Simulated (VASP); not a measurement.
Cost and result of VASP (PAW) for the bulk modulus of LaAlO$_{3}$ (cubic perovskite). Static lattice, third-order Birch-Murnaghan fit over five volumes. The cost counts the five points of the equation of state, each on the mesh and cut-off of its row, so the ratios hold those differences too. With PBE it took about 80 core-seconds. The timings are rough (shared machines, no repeats); factors under 2 mean little.

```csv
level,k-mesh,cut-off (eV),bulk modulus (GPa),cost over PBE
LDA,6×6×6,520,224,within a factor of 2
PBE,6×6×6,520,192,reference
PBEsol,6×6×6,520,208,within a factor of 2
SCAN,6×6×6,520,214,about 4 times
r2SCAN,6×6×6,520,(withheld),about 4 times
```

**Question.** Fill in the missing entries.

**Answer.** 
- r2SCAN, bulk modulus (GPa): 213

Left out are levels that failed, ran on another kind of processor or have no fit band path; at most nine are shown.

The compound is LaAlO3 in the cubic perovskite structure, the ideal cubic form; the compound distorts at low or room temperature.
